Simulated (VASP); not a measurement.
# Na4Y3N (Pm-3m) in VASP: notebook

One crystal, Na4Y3N, is run at these levels: PBE; tasks: single point.

All numbers are computed with VASP 6.6.1; they aren't measurements. Logs are shortened: lines on timing, memory, paths and dates and some standing lists are left out, and cuts for length are marked.

**1. The cell of the first run**

Symmetry: Pm-3m, No. 221, cubic system. Conventional cell: a = 5.096 Å, b = 5.096 Å, c = 5.096 Å, α = 90.00°, β = 90.00°, γ = 90.00°. Around Na (site symmetry 4/mmm) lie 4 Y at 2.55 Å and 2 N at 2.55 Å. Na (site symmetry m-3m) has 6 Y at 2.55 Å as nearest neighbours. Y (site symmetry 4/mmm) has 6 Na at 2.55 Å as nearest neighbours. Around N (site symmetry m-3m) lie 6 Na at 2.55 Å.

The cell was built by a generator and needn't be a form met in nature.

**2. Single point, PBE (species swapped into the LiMg3O4 type (Pm-3m, No. 221))**

INCAR

```
SYSTEM = Na4Y3N
ALGO = Fast ; EDIFF = 1E-6
ENCUT = 520 ; GGA = PE
ISIF = 2 ; ISMEAR = 0
LASPH = .TRUE. ; LCHARG = .FALSE.
LREAL = .FALSE. ; LWAVE = .FALSE.
NBANDS = 43 ; NELM = 80
PREC = Accurate ; SIGMA = 0.1
```

KPOINTS

```
k-points
0
G
  4 4 4
  0 0 0
```

POSCAR

```
Na4Y3N
1.0
    5.0955465900      0.0000000000      0.0000000000
    0.0000000000      5.0955465900      0.0000000000
    0.0000000000      0.0000000000      5.0955465900
Na Y N
4 3 1
Direct
    0.5000000000      0.0000000000      0.0000000000
    0.5000000000      0.5000000000      0.5000000000
    0.0000000000      0.0000000000      0.5000000000
    0.0000000000      0.5000000000      0.0000000000
    0.0000000000      0.5000000000      0.5000000000
    0.5000000000      0.0000000000      0.5000000000
    0.5000000000      0.5000000000      0.0000000000
    0.0000000000      0.0000000000      0.0000000000
```

Potentials or basis: VASP PAW PBE potentials, release 64 (Na_pv, Y_sv, N).

The run is started by

```
$ cat potpaw_PBE.64/Na_pv/POTCAR potpaw_PBE.64/Y_sv/POTCAR potpaw_PBE.64/N/POTCAR > POTCAR
$ mpirun -np 1 vasp_std > vasp.out
```

OUTCAR:

```text
SYSTEM = Na4Y3N
   EDIFF = 1E-6
   ENCUT = 520
   GGA = PE
   ISIF = 2
   ISMEAR = 0
   LASPH = .TRUE.
   LREAL = .FALSE.
   NELM = 80
   PREC = Accurate

 ion  position               nearest neighbor table
   1  0.500  0.000  0.000-   6 2.55   7 2.55   6 2.55   7 2.55
   2  0.500  0.500  0.500-   5 2.55   6 2.55   7 2.55   7 2.55   6 2.55   5 2.55
   3  0.000  0.000  0.500-   5 2.55   6 2.55   5 2.55   6 2.55
   4  0.000  0.500  0.000-   5 2.55   7 2.55   5 2.55   7 2.55
   5  0.000  0.500  0.500-   2 2.55   3 2.55   4 2.55   4 2.55   3 2.55   2 2.55   7 3.60   7 3.60
                             6 3.60   6 3.60   6 3.60   7 3.60   7 3.60   6 3.60
   6  0.500  0.000  0.500-   1 2.55   2 2.55   3 2.55   1 2.55   2 2.55   3 2.55   7 3.60   7 3.60
                             5 3.60   7 3.60   7 3.60   5 3.60   5 3.60   5 3.60
   7  0.500  0.500  0.000-   1 2.55   2 2.55   4 2.55   2 2.55   1 2.55   4 2.55   5 3.60   6 3.60
                             6 3.60   6 3.60   6 3.60   5 3.60   5 3.60   5 3.60
   8  0.000  0.000  0.000-

  LATTYP: Found a simple cubic cell.
 ALAT       =     5.0955465900

  Lattice vectors:

 A1 = (   5.0955465900,   0.0000000000,   0.0000000000)
 A2 = (   0.0000000000,   5.0955465900,   0.0000000000)
 A3 = (   0.0000000000,   0.0000000000,   5.0955465900)

Analysis of symmetry for initial positions (statically):
=====================================================================
 Subroutine PRICEL returns:
 Original cell was already a primitive cell.

 Routine SETGRP: Setting up the symmetry group for a
 simple cubic supercell.

 Subroutine GETGRP returns: Found 48 space group operations
 (whereof 48 operations were pure point group operations)
 out of a pool of 48 trial point group operations.

The static configuration has the point symmetry O_h .

Analysis of symmetry for dynamics (positions and initial velocities):
=====================================================================
 Subroutine PRICEL returns:
 Original cell was already a primitive cell.

 Routine SETGRP: Setting up the symmetry group for a
 simple cubic supercell.

 Subroutine GETGRP returns: Found 48 space group operations
 (whereof 48 operations were pure point group operations)
 out of a pool of 48 trial point group operations.

The dynamic configuration has the point symmetry O_h .

 Subroutine INISYM returns: Found 48 space group operations
 (whereof 48 operations are pure point group operations),
 and found     1 'primitive' translations

----------------------------------------------------------------------------------------

                                     Primitive cell

  volume of cell :     132.3038

  direct lattice vectors                    reciprocal lattice vectors
     5.095546590  0.000000000  0.000000000     0.196249800  0.000000000  0.000000000
     0.000000000  5.095546590  0.000000000     0.000000000  0.196249800  0.000000000
     0.000000000  0.000000000  5.095546590     0.000000000  0.000000000  0.196249800

  length of vectors
     5.095546590  5.095546590  5.095546590     0.196249800  0.196249800  0.196249800

  position of ions in fractional coordinates (direct lattice)
     0.500000000  0.000000000  0.000000000
     0.500000000  0.500000000  0.500000000
     0.000000000  0.000000000  0.500000000
     0.000000000  0.500000000  0.000000000
     0.000000000  0.500000000  0.500000000
     0.500000000  0.000000000  0.500000000
     0.500000000  0.500000000  0.000000000
     0.000000000  0.000000000  0.000000000

  ion indices of the primitive-cell ions
   primitive index   ion index
                 1           1
                 2           2
                 3           3
                 4           4
                 5           5
                 6           6
                 7           7
                 8           8

----------------------------------------------------------------------------------------

 KPOINTS: k-points

Automatic generation of k-mesh.
 Grid dimensions read from file:
 generate k-points for:    4    4    4

 Generating k-lattice:

  Cartesian coordinates                     Fractional coordinates (reciprocal lattice)
     0.049062450  0.000000000  0.000000000     0.250000000  0.000000000  0.000000000
     0.000000000  0.049062450  0.000000000     0.000000000  0.250000000  0.000000000
     0.000000000  0.000000000  0.049062450     0.000000000  0.000000000  0.250000000

  Length of vectors
     0.049062450  0.049062450  0.049062450

  Shift w.r.t. Gamma in fractional coordinates (k-lattice)
     0.000000000  0.000000000  0.000000000

 Subroutine IBZKPT returns following result:
 ===========================================

 Found     10 irreducible k-points:

 Following reciprocal coordinates:
            Coordinates               Weight
  0.000000  0.000000  0.000000      1.000000
  0.250000  0.000000  0.000000      6.000000
  0.500000  0.000000  0.000000      3.000000
  0.250000  0.250000  0.000000     12.000000
  0.500000  0.250000  0.000000     12.000000
  0.500000  0.500000  0.000000      3.000000
  0.250000  0.250000  0.250000      8.000000
  0.500000  0.250000  0.250000     12.000000
  0.500000  0.500000  0.250000      6.000000
  0.500000  0.500000  0.500000      1.000000
   k-points           NKPTS =     10   k-points in BZ     NKDIM =     10   number of bands    NBANDS=     43
   number of dos      NEDOS =    301   number of ions     NIONS =      8
   total plane-waves  NPLWV =  64000
   dimension x,y,z NGX =    40 NGY =   40 NGZ =   40
   dimension x,y,z NGXF=    80 NGYF=   80 NGZF=   80
   ions per type =               4   3   1
   NGX,Y,Z   is equivalent  to a cutoff of  13.05, 13.05, 13.05 a.u.
   NGXF,Y,Z  is equivalent  to a cutoff of  26.10, 26.10, 26.10 a.u.
 SYSTEM =  Na4Y3N
   PREC   = accura    normal or accurate (medium, high low for compatibility)
   ISTART =      0    job   : 0-new  1-cont  2-samecut
   ICHARG =      2    charge: 1-file 2-atom 10-const
   ISPIN  =      1    spin polarized calculation?
   LNONCOLLINEAR =      F non collinear calculations
   LSORBIT =      F    spin-orbit coupling
   LASPH  =      T    aspherical Exc in radial PAW
   ENCUT  =  520.0 eV  38.22 Ry    6.18 a.u.   9.47  9.47  9.47*2*pi/ulx,y,z
   NELM   =     80;   NELMIN=  2; NELMDL= -5     # of ELM steps
   EDIFF  = 0.1E-05   stopping-criterion for ELM
   LREAL  =      F    real-space projection
   EDIFFG = 0.1E-04   stopping-criterion for IOM
   NSW    =      0    number of steps for IOM
   IBRION =     -1    ionic relax: 0-MD 1-quasi-New 2-CG
   NFREE  =      0    steps in history (QN), initial steepest desc. (CG)
   ISIF   =      2    stress and relaxation
   ISYM   =      2    0-nonsym 1-usesym 2-fastsym
   POTIM  = 0.5000    time-step for ionic-motion
   TEBEG  =    0.0;   TEEND  =   0.0 temperature during run
   PSTRESS=    0.0 pullay stress
   NELECT =      66.0000    total number of electrons
   NUPDOWN=      -1.0000    fix difference up-down
   EMIN   =  10.00;   EMAX   =-10.00  energy-range for DOS
   EFERMI =   0.00;   METHOD = LEGACY
   ISMEAR =     0;   SIGMA  =   0.10  broadening in eV -4-tet -1-fermi 0-gaus
   EFERMI_NEDOS =   21; number of points for ismear=-14 and -15
   IALGO  =     68    algorithm
   IMIX   =      4    mixing-type and parameters
     AMIX     =   0.40;   BMIX     =  1.00
     AMIX_MAG =   1.60;   BMIX_MAG =  1.00
  volume/ion in A,a.u.               =      16.54       111.60
  Fermi-wavevector in a.u.,A,eV,Ry     =   1.298371  2.453565 22.936245  1.685766
  Thomas-Fermi vector in A             =   2.429703
   LORBIT       =      0    0 simple, 1 ext, 2 COOP (PROOUT), +10 PAW based schemes
   GGA     = PE    functional components
   LHFCALC =     F    Hartree Fock is set to
   AEXX    =    0.0000 exact exchange contribution
   IVDW    =     0    specifies the selected vdW correction
   LEPSILON=     F    determine dielectric tensor
   LRPA    =     F    only Hartree local field effects (RPA)
 non-spin polarized calculation
 RMM-DIIS sequential band-by-band and
 Gauss-broadening in eV      SIGMA  =   0.10
  energy-cutoff  :      520.00
  volume of cell :      132.30
 maximum number of plane-waves:      3585
 NGX is ok and might be reduce to    40
   NGX = 19   NGY = 19   NGZ = 19

 number of electron      65.9999991 magnetization

 Free energy of the ion-electron system (eV)
  ---------------------------------------------------
  ext. energy  EPLUGINS =         0.00000000
  ---------------------------------------------------
  free energy    TOTEN  =       -16.22717577 eV

  energy without entropy =      -16.18861258  energy(sigma->0) =      -16.20789418

 E-fermi :   4.9345     XC(G=0): -10.4746

 val. band max:        4.9297680151   @ k =   0.5000   0.0000   0.0000
 cond. band min:       4.9558906648   @ k =   0.5000   0.5000   0.2500
 fundamental gap:      0.0261226497
 Fermi energy:         4.9344679986

 k-point     1 :       0.0000    0.0000    0.0000
  band No.  band energies     occupation
      1     -37.9904      2.00000
      2     -37.9282      2.00000
      3     -37.9282      2.00000
      4     -21.0650      2.00000
      5     -21.0650      2.00000
      6     -21.0650      2.00000
[... 35 lines left out ...]
     42       7.7061      0.00000
     43       7.7065      0.00000

 k-point     2 :       0.2500    0.0000    0.0000
  band No.  band energies     occupation
      1     -37.9839      2.00000
      2     -37.9376      2.00000
      3     -37.9296      2.00000
      4     -21.0547      2.00000
      5     -21.0547      2.00000
      6     -21.0210      2.00000
[... 35 lines left out ...]
     42       7.4240      0.00000
     43       7.7113      0.00000

 k-point     3 :       0.5000    0.0000    0.0000
  band No.  band energies     occupation
      1     -37.9727      2.00000
      2     -37.9518      2.00000
      3     -37.9311      2.00000
      4     -21.0393      2.00000
      5     -21.0393      2.00000
      6     -21.0290      2.00000
[... 35 lines left out ...]
     42       7.4167      0.00000
     43       7.4760      0.00000

 k-point     4 :       0.2500    0.2500    0.0000
  band No.  band energies     occupation
      1     -37.9784      2.00000
      2     -37.9414      2.00000
      3     -37.9356      2.00000
      4     -21.0459      2.00000
      5     -21.0223      2.00000
      6     -20.9594      2.00000
[... 35 lines left out ...]
     42       7.4004      0.00000
     43       7.5678      0.00000

 k-point     5 :       0.5000    0.2500    0.0000
  band No.  band energies     occupation
      1     -37.9680      2.00000
      2     -37.9532      2.00000
      3     -37.9386      2.00000
      4     -21.0329      2.00000
      5     -21.0277      2.00000
      6     -20.9474      2.00000
[... 35 lines left out ...]
     42       7.4632      0.00000
     43       7.5998      0.00000

 k-point     6 :       0.5000    0.5000    0.0000
  band No.  band energies     occupation
      1     -37.9548      2.00000
      2     -37.9547      2.00000
      3     -37.9547      2.00000
      4     -21.0265      2.00000
      5     -21.0265      2.00000
      6     -20.8495      2.00000
[... 35 lines left out ...]
     42       7.1590      0.00000
     43       7.2832      0.00000

 k-point     7 :       0.2500    0.2500    0.2500
  band No.  band energies     occupation
      1     -37.9740      2.00000
      2     -37.9429      2.00000
      3     -37.9429      2.00000
      4     -20.9547      2.00000
      5     -20.9511      2.00000
      6     -20.9511      2.00000
[... 35 lines left out ...]
     42       7.0571      0.00000
     43       7.5209      0.00000

 k-point     8 :       0.5000    0.2500    0.2500
  band No.  band energies     occupation
      1     -37.9651      2.00000
      2     -37.9547      2.00000
      3     -37.9443      2.00000
      4     -20.9453      2.00000
      5     -20.9412      2.00000
      6     -20.9405      2.00000
[... 35 lines left out ...]
     42       7.2368      0.00000
     43       7.5918      0.00000

 k-point     9 :       0.5000    0.5000    0.2500
  band No.  band energies     occupation
      1     -37.9562      2.00000
      2     -37.9561      2.00000
      3     -37.9561      2.00000
      4     -20.9392      2.00000
      5     -20.9392      2.00000
      6     -20.8475      2.00000
[... 35 lines left out ...]
     42       7.0297      0.00000
     43       7.7911      0.00000

 k-point    10 :       0.5000    0.5000    0.5000
  band No.  band energies     occupation
      1     -37.9575      2.00000
      2     -37.9575      2.00000
      3     -37.9575      2.00000
      4     -20.8455      2.00000
      5     -20.8455      2.00000
      6     -20.8455      2.00000
[... 35 lines left out ...]
     42       7.9067      0.00000
     43       7.9067      0.00000

------------------------ aborting loop because EDIFF is reached ----------------------------------------

  FORCE on cell =-STRESS in cart. coord.  units (eV):
  Direction    XX          YY          ZZ          XY          YZ          ZX
  --------------------------------------------------------------------------------------
  -------------------------------------------------------------------------------------
  Total       26.5558588     26.5558588     26.5558588     -0.0000000      0.0000000     -0.0000000
  in kB      321.5870881    321.5870881    321.5870881     -0.0000000      0.0000000     -0.0000000
  external PRESSURE =     321.5870881 kB  Pullay stress =       0.0000000 kB

 VOLUME and BASIS-vectors are now :
 -----------------------------------------------------------------------------
  energy-cutoff  :      520.00
  volume of cell :      132.30
      direct lattice vectors                 reciprocal lattice vectors
     5.095546590  0.000000000  0.000000000     0.196249800  0.000000000  0.000000000
     0.000000000  5.095546590  0.000000000     0.000000000  0.196249800  0.000000000
     0.000000000  0.000000000  5.095546590     0.000000000  0.000000000  0.196249800

 POSITION                                       TOTAL-FORCE (eV/Angst)
 -----------------------------------------------------------------------------------
      2.54777      0.00000      0.00000         0.000000      0.000000      0.000000
      2.54777      2.54777      2.54777         0.000000      0.000000      0.000000
      0.00000      0.00000      2.54777         0.000000      0.000000      0.000000
      0.00000      2.54777      0.00000         0.000000      0.000000      0.000000
      0.00000      2.54777      2.54777         0.000000      0.000000      0.000000
      2.54777      0.00000      2.54777         0.000000      0.000000      0.000000
      2.54777      2.54777      0.00000         0.000000      0.000000      0.000000
      0.00000      0.00000      0.00000         0.000000      0.000000      0.000000
 -----------------------------------------------------------------------------------
    total drift:                               -0.000000      0.000000     -0.000000

  FREE ENERGIE OF THE ION-ELECTRON SYSTEM (eV)
  ---------------------------------------------------
  free  energy   TOTEN  =       -16.2271757721 eV

  energy  without entropy=      -16.1886125834  energy(sigma->0) =      -16.20789418
```

It took 2 min on 1 thread of Intel Xeon Platinum 8559C (Emerald Rapids), shared host; peak memory 0.28 GiB.

What came out:

* Free energy: -16.2272 eV
* Pressure: 32.2 GPa
* Band gap on the k mesh: none (metal or under the smearing width)

Levels at points of the mesh, in eV from the Fermi level:
| k point | band 31 | band 32 | band 33 | band 34 | band 35 | band 36 |
| --- | --- | --- | --- | --- | --- | --- |
| (0.00, 0.00, 0.00) | -1.55 | -1.55 | -0.86 | -0.86 | -0.77 | 1.70 |
| (0.50, 0.00, 0.00) | -1.17 | 0.00 | 0.00 | 0.33 | 0.40 | 0.53 |
| (0.50, 0.50, 0.00) | -0.58 | -0.58 | 0.11 | 0.21 | 0.21 | 0.96 |
| (0.50, 0.50, 0.50) | -2.20 | -0.79 | 0.63 | 0.72 | 0.72 | 0.72 |

Caveat: the pressure on the cell as given is tens of GPa.

(Continued in part 2 of 2.)
